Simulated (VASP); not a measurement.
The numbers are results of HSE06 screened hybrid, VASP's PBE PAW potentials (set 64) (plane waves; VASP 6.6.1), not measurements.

VASP input:

### INCAR
```
LREAL  =  Auto   ! projection in real space or not
LMAXMIX  =  4   ! l cut-off of mixed one-centre charges
LWAVE  =  .FALSE.
NELM  =  50   ! most electronic steps
PRECFOCK  =  Fast
AEXX  =  0.25
ISYM  =  0
SIGMA  =  0.05
GGA  =  PE
LCHARG  =  .FALSE.
HFSCREEN  =  0.2
ALGO  =  Normal
ISIF  =  0
SYSTEM  =  Ga36MgN36
EDIFF  =  1E-5
LHFCALC  =  .TRUE.
ENCUT  =  400   ! plane-wave cut-off (eV)
PREC  =  Normal
ISMEAR  =  0   ! Gaussian
NELMIN  =  4
LASPH  =  .TRUE.   ! aspherical one-centre terms
```

**KPOINTS**
```
Automatic mesh
0
Gamma
1 1 1
0 0 0
```

POSCAR:
```
Ga36MgN36
10.5562840
  0.4611772374  -0.7987823951   0.0000000000
  0.4611772374   0.7987823951   0.0000000000
  0.0000000000   0.0000000000   0.9999999982
Ga N Mg
36 36 1
Cart
  0.1534816040  -0.0888794840   0.2507571676
  0.1529983499   0.0889683964   0.0026619888
  0.1447332388  -0.0941006562   0.7596593528
  0.1377315645   0.0979145638   0.4864410332
  0.3073036156   0.1776606022   0.2506440508
  0.3073214189   0.3566543769   0.0036752419
  0.3072614769   0.1875787267   0.7595644496
  0.3072987462   0.3551461580   0.5006934485
  0.4614504334   0.4435589728   0.2507048444
  0.4594607302   0.6202667978   0.0037137325
  0.4607032627   0.4437532495   0.7511990541
  0.4609994756   0.6211987080   0.5007057094
  0.3073821426  -0.3582094288   0.2432439404
  0.3072779318  -0.1783230263   0.0028037578
  0.3073490183  -0.3551832356   0.7498046722
  0.3074278761  -0.1960511520   0.4865133054
  0.4610100747  -0.0888043691   0.2506694097
  0.4617087550   0.0890961668   0.0027428068
  0.4698263468  -0.0940596856   0.7596933883
  0.4768738999   0.0978788300   0.4864563991
  0.6175102002   0.1790183197   0.2432738127
  0.6141045208   0.3553869332   0.9971613658
  0.6147025310   0.1773097129   0.7498355493
  0.6137819779   0.3554396558   0.5004134051
  0.4584865876  -0.6197108807   0.2432695115
  0.4618490766  -0.4434449385   0.9972098984
  0.4611309182  -0.6214655303   0.7497592565
  0.4619382080  -0.4433449869   0.5003301202
  0.6143860940  -0.3551597422   0.2506582269
  0.6162162209  -0.1783946557   0.0037738592
  0.6149871987  -0.3550200028   0.7512766042
  0.6149503525  -0.1775191719   0.5007451720
  0.7684813709  -0.0882901532   0.2506837248
  0.7685561111   0.0879001296   0.9972220787
  0.7684664462  -0.0892239555   0.7513735790
  0.7684579757   0.0875498348   0.5004721351
  0.1571684706  -0.0868450486   0.4427600598
  0.1533492087   0.0888386104   0.1910519374
  0.1529505544  -0.0892614496   0.9436306573
  0.1566974065   0.0867958224   0.6845805396
  0.3072898052   0.1735649441   0.4426188864
  0.3073133237   0.3550075918   0.1913927193
  0.3073077093   0.1781118964   0.9436155385
  0.3072426730   0.3570930612   0.6884493088
  0.4612155419   0.4436428455   0.4390271366
  0.4610362233   0.6212702405   0.1914342976
  0.4602551724   0.4441236185   0.9386689839
  0.4590325622   0.6200247644   0.6884966864
  0.3072546067  -0.3650164187   0.4314198332
  0.3072751118  -0.1779319995   0.1911225003
  0.3073621965  -0.3540646030   0.9368805742
  0.3072768772  -0.1742377964   0.6846455896
  0.4574173302  -0.0867378139   0.4428122490
  0.4613452651   0.0889293994   0.1911362095
  0.4616081054  -0.0891844382   0.9436773057
  0.4579264732   0.0868979664   0.6846160928
  0.6233373703   0.1823429712   0.4314819541
  0.6137580539   0.3555879405   0.1845261142
  0.6139312371   0.1769179473   0.9368970361
  0.6146112111   0.3549289076   0.6881201757
  0.4524582221  -0.6164687711   0.4314728147
  0.4620969427  -0.4432125260   0.1845301602
  0.4620400417  -0.6218588977   0.9368280625
  0.4611862026  -0.4438672365   0.6880894729
  0.6145453578  -0.3550642341   0.4390155267
  0.6146294334  -0.1774056052   0.1914988230
  0.6155956018  -0.3545537862   0.9387276732
  0.6166780477  -0.1787330383   0.6885491905
  0.7684592203  -0.0886530065   0.4389752459
  0.7685615754   0.0876267364   0.1845551396
  0.7684688556  -0.0897303485   0.9388075700
  0.7684913171   0.0884319648   0.6881753320
  0.3073546500  -0.0002635606   0.6005794823
```

POTCAR, in this order: Ga N Mg (PBE.64 set). Program: vasp_gam. Read from the step before: WAVECAR.

The resulting files:

**OUTCAR**
```
 ion  position               nearest neighbor table
   1  0.222  0.111  0.251-  46 1.97  50 1.98  38 1.98  37 2.03   4 3.18  16 3.18  14 3.22  10 3.22
                             2 3.22  12 3.24   9 3.24  33 3.24  17 3.25   5 3.25  25 3.27  13 3.28
   2  0.110  0.222  0.003-  63 1.98  43 1.98  39 1.98  38 1.99  25 3.17   7 3.21   3 3.21   5 3.22
                             1 3.22  34 3.24  26 3.24  27 3.26  14 3.26  18 3.26   6 3.26  10 3.26
   3  0.216  0.098  0.760-  48 1.94  39 1.94  52 2.07  40 2.07  73 2.60  10 3.13  11 3.15  35 3.15
                             2 3.21  14 3.21  15 3.25  27 3.25  12 3.25
   4  0.088  0.211  0.486-  61 1.88  41 2.01  37 2.01  40 2.10  73 2.39  28 3.08  36 3.08  25 3.09
                             1 3.18   5 3.18  27 3.25  12 3.26   8 3.26
   5  0.222  0.444  0.251-  42 1.97  38 1.98  54 1.98  41 2.03   4 3.18  20 3.18   6 3.22  18 3.22
                             2 3.22   8 3.24   9 3.24  29 3.24  17 3.25   1 3.25  25 3.27  21 3.28
   6  0.110  0.556  0.004-  42 1.98  47 1.98  67 1.98  43 1.99   7 3.13  29 3.21   9 3.21  10 3.21
                            30 3.21   5 3.22  26 3.24  22 3.24  11 3.25  31 3.25  18 3.26   2 3.26
   7  0.216  0.451  0.760-  44 1.94  43 1.95  40 2.07  56 2.07  73 2.60   6 3.13  11 3.15  31 3.15
                             2 3.21  18 3.21  27 3.25  23 3.25   8 3.26
   8  0.111  0.555  0.501-  44 1.98  45 1.98  65 1.98  41 2.01  24 3.24  28 3.24   5 3.24   9 3.24
                            29 3.24  11 3.24  31 3.24  32 3.24  12 3.24   7 3.26   4 3.26  20 3.26
   9  0.223  0.778  0.251-  46 1.98  42 1.98  58 1.98  45 1.99  10 3.21   6 3.21  24 3.22  12 3.24
                             8 3.24  13 3.24  21 3.24   1 3.24   5 3.24  29 3.25  33 3.25  22 3.26
  10  0.110  0.886  0.004-  46 1.98  71 1.98  47 1.98  39 1.99   3 3.13   9 3.21  33 3.21   6 3.21
                            30 3.21   1 3.22  22 3.24  34 3.24  35 3.25  11 3.25  14 3.26   2 3.26
  11  0.222  0.777  0.751-  44 1.97  48 1.98  47 1.98  60 1.99   7 3.15   3 3.15  22 3.20  24 3.24
                             8 3.24  31 3.24  35 3.24  12 3.24  23 3.25  15 3.25   6 3.25  10 3.25
  12  0.111  0.889  0.501-  48 1.98  45 1.98  69 1.98  37 2.01  36 3.24   1 3.24  24 3.24   9 3.24
                            33 3.24  11 3.24  35 3.24  32 3.24   8 3.24   3 3.25   4 3.26  16 3.26
...
```

File OSZICAR:
```
       N       E                     dE             d eps       ncg     rms          rms(c)
DAV:   1    -0.526062332628E+03   -0.52606E+03   -0.22667E+01   364   0.125E+01    0.954E+00
DAV:   2    -0.526219450377E+03   -0.15712E+00   -0.69868E-01   440   0.142E+00    0.653E+00
DAV:   3    -0.526171392418E+03    0.48058E-01   -0.17750E-02   416   0.354E-01    0.379E+00
DAV:   4    -0.526151168968E+03    0.20223E-01   -0.15156E-02   408   0.226E-01    0.215E+00
DAV:   5    -0.526145177453E+03    0.59915E-02   -0.39266E-03   424   0.115E-01    0.119E+00
DAV:   6    -0.526142991589E+03    0.21859E-02   -0.87042E-04   408   0.683E-02    0.662E-01
DAV:   7    -0.526142252899E+03    0.73869E-03   -0.34243E-04   416   0.455E-02    0.367E-01
DAV:   8    -0.526142013293E+03    0.23961E-03   -0.10096E-04   416   0.251E-02    0.204E-01
DAV:   9    -0.526141937802E+03    0.75491E-04   -0.36899E-05   320   0.145E-02    0.112E-01
DAV:  10    -0.526141916952E+03    0.20850E-04   -0.14220E-05   194   0.899E-03    0.614E-02
DAV:  11    -0.526141912681E+03    0.42710E-05   -0.57263E-06   232   0.458E-03
   1 F= -.52614191E+03 E0= -.52614191E+03  d E =-.325396E-11
```

File OUTCAR:
```
------------------------ aborting loop because EDIFF is reached ----------------------------------------
  volume of cell :      866.68
      direct lattice vectors                 reciprocal lattice vectors
     4.868317892 -8.432173817  0.000000000     0.102704879 -0.059296690  0.000000000
     4.868317892  8.432173817  0.000000000     0.102704879  0.059296690  0.000000000
     0.000000000  0.000000000 10.556283981     0.000000000  0.000000000  0.094730305
  FREE ENERGIE OF THE ION-ELECTRON SYSTEM (eV)
  ---------------------------------------------------
  free  energy   TOTEN  =      -526.1419126813 eV

  energy  without entropy=     -526.1419126813  energy(sigma->0) =     -526.14191268

  exchange ACFDT corr.  =         0.00000000  see jH, gK, PRB 81, 115126
```
(Selected blocks of OUTCAR.)

File OUTCAR:
```
 val. band max:        4.3906578913   @ k =   0.0000   0.0000   0.0000

 cond. band min:       6.9300472579   @ k =   0.0000   0.0000   0.0000


 Fermi energy:         4.6298390485

 k-point     1 :       0.0000    0.0000    0.0000
  band No.  band energies     occupation
      1     -15.1838      2.00000
      2     -14.2754      2.00000
      3     -14.2312      2.00000
      4     -13.9102      2.00000
      5     -13.8616      2.00000
      6     -13.8601      2.00000
      7     -13.7764      2.00000
      8     -13.7430      2.00000
      9     -13.7423      2.00000
     10     -13.2154      2.00000
     11     -13.1669      2.00000
     12     -13.1664      2.00000
     13     -13.1333      2.00000
     14     -13.1084      2.00000
     15     -13.1065      2.00000
     16     -13.0559      2.00000
     17     -13.0463      2.00000
     18     -13.0452      2.00000
     19     -13.0176      2.00000
     20     -13.0159      2.00000
     21     -13.0140      2.00000
     22     -12.8255      2.00000
     23     -12.4620      2.00000
     24     -12.4607      2.00000
     25     -12.3919      2.00000
     26     -12.3901      2.00000
     27     -12.2556      2.00000
     28     -12.2553      2.00000
     29     -12.2049      2.00000
     30     -12.2005      2.00000
     31     -12.1993      2.00000
     32     -12.1827      2.00000
     33     -12.1824      2.00000
     34     -12.1413      2.00000
     35     -12.0950      2.00000
     36     -12.0942      2.00000
     37      -5.3624      2.00000
     38      -4.6367      2.00000
     39      -4.6328      2.00000
     40      -4.5031      2.00000
     41      -4.5022      2.00000
     42      -4.3567      2.00000
     43      -4.3558      2.00000
     44      -4.3131      2.00000
     45      -4.2434      2.00000
     46      -4.2008      2.00000
     47      -4.1996      2.00000
     48      -4.0180      2.00000
     49      -3.9716      2.00000
     50      -3.9711      2.00000
     51      -3.9412      2.00000
...
```

The supercell is sampled at Γ alone, which is coarse: total energies, pressure and levels can be off, energies of defects by several tenths of an eV.

The cell is a supercell with a defect, built from GaN (wurtzite): Mg_i. The cell's shape comes from a PBE relaxation. The run is not spin-polarised, so no state with unpaired spins was tried. The log's "val. band max" is the level that holds the two extra electrons from Mg, not GaN's valence band edge (near 1.90 eV here), so its distance to the "cond. band min" isn't GaN's band gap.
